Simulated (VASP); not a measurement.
All values below come from PBEsol GGA, VASP's PBE PAW potentials (set 64) (plane waves; VASP 6.6.1).

A VASP calculation is set up with these files.

**KPOINTS**
```
Automatic
0
gamma
 7 7 4
```

### POSCAR
```
SiGe
1.0
  3.8317779446   0.0000000000   0.0000000000
 -1.9158889723   3.3184170317   0.0000000000
  0.0000000000   0.0000000000   6.3239846005
Si Ge
2 2
Cartesian
 -0.0000019159   2.2122791273   0.0028238937
  1.9158908882   1.1061379044   3.1648161940
 -0.0000019159   2.2122791273   2.3686703314
  1.9158908882   1.1061379044   5.5306626317
```

**INCAR**
```
SYSTEM  =  SiGe
PREC  =  Accurate; ENCUT  =  500; LREAL  =  F
LASPH  =  T
EDIFF  =  1E-6; NELM  =  100; ALGO  =  Normal
LMAXMIX  =  4
ISMEAR  =  0; SIGMA  =  0.05
GGA  =  PS
IBRION  =  2; NSW  =  40; ISIF  =  3
EDIFFG  =  -0.02; PSTRESS  =  100
LWAVE  =  F; LCHARG  =  F
```

POTCAR, in this order: Si Ge_d (PBE.64 set). Program: vasp_std.

Energy and stress use the plane-wave basis of the starting cell.

Task: What does the run give for the energy per atom (σ→0), volume per atom?

Result: 
The energy per atom (σ→0) is -5.256 eV/atom and the volume per atom comes out as 19.23 Å³/atom.

### OSZICAR
```
...
   5 F= -.16220946E+02 E0= -.16220944E+02  d E =-.381256E-04
       N       E                     dE             d eps       ncg     rms          rms(c)
DAV:   1    -0.210231741136E+02    0.36695E-02   -0.51889E-03  1332   0.111E+00    0.889E-02
DAV:   2    -0.210230222202E+02    0.15189E-03   -0.47206E-04  1274   0.360E-01    0.456E-02
DAV:   3    -0.210229700144E+02    0.52206E-04   -0.11382E-04  1470   0.169E-01    0.115E-02
DAV:   4    -0.210229678712E+02    0.21432E-05   -0.14798E-05  1242   0.603E-02    0.576E-03
DAV:   5    -0.210229678917E+02   -0.20512E-07   -0.43621E-07   618   0.967E-03
   6 F= -.16220969E+02 E0= -.16220966E+02  d E =-.611263E-04
```

The structure was generated: SiGe was put into the wurtzite type (P6_3mc), which need not be its known phase. This run relaxes it under an external pressure of 10 GPa, so F and E0 in OSZICAR include the PV term, while the energy per atom given above leaves it out. Symmetry was kept, so distortions that lower it aren't found.
